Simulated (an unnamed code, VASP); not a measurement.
# H8C4SO2 in two plane-wave programs, part 2 of 2

Wanted: the spread between two codes on one cell, functional and k mesh. Of the first pair: The structure shown is frame 67 of the unnamed code's trajectory.

VASP 6.6.1 and the unnamed code.

So far. Step 6 (VASP: single point, PBE with D3(BJ), pair 2): The run ends at a pressure of -0.04 GPa, with forces up to 4.2 eV/Å.

### Step 7. Side by side

Forces on 10 of the 150 atoms, those with the largest forces and the largest differences (eV/Å; atoms numbered as in POSCAR):

| atom | unnamed code x, y, z | VASP x, y, z |
| --- | --- | --- |
| O14 | -0.045, -1.560, 1.544 | -0.055, -1.459, 1.240 |
| O16 | 1.642, -0.806, -0.230 | 1.334, -0.683, -0.246 |
| O19 | 1.580, 0.741, -0.615 | 1.300, 0.717, -0.441 |
| S25 | 1.412, 3.797, 0.660 | 1.521, 3.811, 0.627 |
| S26 | 3.166, -1.938, -1.878 | 2.990, -1.835, -1.687 |
| S30 | -2.958, -2.270, 0.678 | -2.800, -2.152, 0.498 |
| C33 | 3.057, -1.313, 0.384 | 3.051, -1.302, 0.381 |
| C47 | -0.973, -1.743, -1.911 | -0.965, -1.716, -1.934 |
| C60 | -0.382, -3.277, -0.272 | -0.393, -3.250, -0.271 |
| H129 | 1.173, 2.991, -0.706 | 1.178, 2.995, -0.710 |

The forces differ by 61 meV/Å r.m.s., which is 7.7 % of the r.m.s. force of 0.797 eV/Å (both taken over all components).

### Step 8. The unnamed code: dynamics, PBE with D3(BJ)

One frame of this run of dynamics is then solved in both programs, so the motion causes no difference.

The structure compared here is frame 200 of the unnamed code's trajectory.

This is the run of step 2 again, met here at its other cell.

### Step 9. VASP: single point, PBE with D3(BJ), pair 3

The same cell, functional and mesh now go to VASP, with its own data sets.

The input, INCAR:

```
SYSTEM = H8C4SO2
PREC = Accurate
ENCUT = 520
EDIFF = 1E-06
NELM = 120
ISMEAR = 0
SIGMA = 0.01
LREAL = Auto
ALGO = Normal
GGA = PE
IVDW = 12
NBANDS = 315
LORBIT = 11
LWAVE = .FALSE.
LCHARG = .FALSE.
ISIF = 2
LASPH = .TRUE.
GGA_COMPAT = .FALSE.
EFERMI = MIDGAP
```

The input, POSCAR:

```
H8C4SO2
1.0
   11.6561000000      0.0000000000      0.0000000000
    0.0000000000     11.6561000000      0.0000000000
    0.0000000000      0.0000000000     11.6561000000
O S C H
20 10 40 80
Direct
    0.1444994466      0.0238930689      0.1366237421
    0.2302914354      0.9108535445      0.2986504920
    0.7606146138      0.3724573399      0.3224835065
    0.8950592394      0.5136881118      0.2333971054
    0.9159324302      0.6472662383      0.5662957593
    0.7214248333      0.6252348556      0.6667753365
    0.2010277880      0.2237540858      0.4210327640
    0.2164531876      0.3658256192      0.5869201534
    0.2833280428      0.6427278421      0.1729480701
    0.4373847170      0.5028869004      0.0776245914
    0.1443964963      0.8655124784      0.5938178293
    0.1751872410      0.6887638232      0.7030138726
    0.6604610461      0.9279004127      0.3133295013
    0.5891164283      0.9218434983      0.5156012732
    0.4219507382      0.1916249861      0.6391760537
    0.6296102470      0.2131930920      0.6721201774
    0.5625895454      0.9187292491      0.8862055061
    0.4890057566      0.0785940409      0.0120022992
    0.9422105164      0.2693954239      0.8722128328
    0.7476771819      0.3369308774      0.9234134916
    0.1271523065      0.9543243452      0.2370690025
    0.7834095452      0.4827944167      0.2714372732
    0.8421598991      0.6586937312      0.6675388852
    0.1481885022      0.2900198179      0.5128387711
    0.3191976733      0.5301430152      0.1174063366
    0.2057291890      0.7591132540      0.6078791362
    0.5979358448      0.9804651642      0.4072202538
    0.5152409468      0.2616140905      0.6825610624
    0.4651727422      0.9748543681      0.9417558188
    0.8372354390      0.2503324440      0.9313835674
[... 114 atom lines left out ...]
    0.7557416288      0.9635555632      0.0090682132
    0.8928286477      0.0189171335      0.0078242294
    0.7823371454      0.0829007987      0.1889911720
    0.6891670456      0.1719700414      0.1026672729
    0.8540764063      0.3001861686      0.1307384116
    0.9481730596      0.1840152367      0.1022897882
```

The input, KPOINTS:

```
Automatic mesh
0
Gamma
1 1 1
0 0 0
```

The projector-augmented-wave data sets are O, S, C and H (PBE family, release 64).

The run is started by

```sh
> export OMP_NUM_THREADS=3
> mpirun -np 1 vasp_gam
```

The program printed:

```text
[... set-up lines as in an earlier step ...]
 entering main loop
       N       E                     dE             d eps       ncg     rms          rms(c)
DAV:   1     0.313060568492E+04    0.31306E+04   -0.22125E+05   646   0.124E+03
DAV:   2    -0.555112992854E+03   -0.36857E+04   -0.34986E+04   785   0.291E+02
DAV:   3    -0.906316105402E+03   -0.35120E+03   -0.34808E+03   788   0.927E+01
DAV:   4    -0.914521149268E+03   -0.82050E+01   -0.81592E+01   812   0.157E+01
[...]
DAV:  18    -0.825168204267E+03    0.45746E-05   -0.86182E-06   772   0.828E-03    0.901E-03
DAV:  19    -0.825168201880E+03    0.23864E-05   -0.29971E-06   708   0.760E-03    0.282E-03
DAV:  20    -0.825168202107E+03   -0.22698E-06   -0.32272E-06   732   0.340E-03
   1 F= -.83437600E+03 E0= -.83437600E+03  d E =0.000000E+00
```

From OUTCAR (step 9):

```text
  FREE ENERGIE OF THE ION-ELECTRON SYSTEM (eV)
  ---------------------------------------------------
  free  energy   TOTEN  =      -834.3759962325 eV

  energy  without entropy=     -834.3759962325  energy(sigma->0) =     -834.37599623
```

The run ends at a pressure of 0.08 GPa, with forces up to 3.3 eV/Å.

### Step 10. Comparison

Forces on 9 of the 150 atoms, those with the largest forces and the largest differences (eV/Å; atoms numbered as in POSCAR):

| atom | unnamed code x, y, z | VASP x, y, z |
| --- | --- | --- |
| O4 | 2.961, 0.332, -0.381 | 2.608, 0.219, -0.258 |
| O12 | -0.585, -1.551, 1.990 | -0.491, -1.325, 1.699 |
| O19 | 2.207, 0.477, -1.234 | 1.876, 0.420, -1.050 |
| S21 | 2.141, 0.010, 1.917 | 2.236, 0.123, 1.740 |
| C42 | -0.986, -1.339, 2.332 | -0.984, -1.349, 2.320 |
| C45 | -2.085, 2.212, -0.168 | -2.104, 2.220, -0.179 |
| C47 | 0.905, -2.063, -2.469 | 0.906, -2.042, -2.492 |
| C51 | 2.653, -1.589, 1.149 | 2.654, -1.571, 1.170 |
| C60 | -1.249, -2.891, 1.112 | -1.255, -2.877, 1.111 |

The forces differ by 64 meV/Å r.m.s., which is 8.0 % of the r.m.s. force of 0.807 eV/Å (both taken over all components).

### Step 11. What came out

| Property | Result |
| --- | --- |
| r.m.s. force difference (single point, PBE with D3(BJ), pair 1) | 8.5 % of the r.m.s. force |
| r.m.s. force difference (single point, PBE with D3(BJ), pair 2) | 7.7 % of the r.m.s. force |
| r.m.s. force difference (single point, PBE with D3(BJ), pair 3) | 8.0 % of the r.m.s. force |

In words: The r.m.s. force difference is 8.5 % of the r.m.s. force (single point, PBE with D3(BJ), pair 1), beyond the 3 % picked in this series as the mark of a large difference. What causes the difference of the single point, PBE with D3(BJ), pair 1 pair stays open here. What causes the difference of the single point, PBE with D3(BJ), pair 2 pair stays open here. What causes the difference of the single point, PBE with D3(BJ), pair 3 pair stays open here. Such differences can come from data sets, numerical settings and the points named under the comparisons, not from the functional's error against experiment.

[Lines on the potential files, build, host, timing and source positions are cut from VASP's logs without a mark.]

[Logs are printed without paths, hosts, clocks, repeated set-up lines and the standing remarks that a program may print on its own settings, such as how far it seeks lower states.]

[Hosts, paths, dates, database ids (printed as entryN), source tags and the programs' standing remarks are cut or masked in the printed files.]

[VASP runs that did not converge can be left out without a line of their own.]
